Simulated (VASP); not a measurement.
Consider the following.

```yaml
crystal:
  lattice:
    - [1.47327, -2.52471, 0.00000]
    - [1.47327, 2.52471, 0.00000]
    - [0.00000, 0.00000, 2.79935]
  atoms:
    - { symbol: W, position: [0.00000, 0.00000, 0.00000] }
    - { symbol: C, position: [0.35019, 0.68352, 0.50000] }
```

The numbers are results of PBE GGA, VASP's PBE PAW potentials (set 64) (plane waves; VASP), not measurements. Numerical set-up: 520 eV cut-off, 13×13×12 Γ-centred mesh, first-order Methfessel-Paxton smearing of 0.10 eV, potentials W_sv C.

Unless said otherwise, spin-orbit coupling is left out, though it shifts the bands of the heavy elements here.

Problem. Predict the energy per atom (σ→0), pressure, largest force, band gap (on the k-mesh) with the smallest direct gap where there is one.

Solution. 
```
Item                                                        Result
------------------------  ----------------------------------------
band gap (on the k-mesh)  none (metal, semimetal or under 0.01 eV)
energy per atom (σ→0)                              -11.205 eV/atom
pressure                                                  6.68 GPa
largest force                                           0.776 eV/Å
```

Only differences to runs with the same potentials and settings are physical.

The compound is WC in the wc structure. The cell was not relaxed at this level, atoms are displaced from their ideal sites.
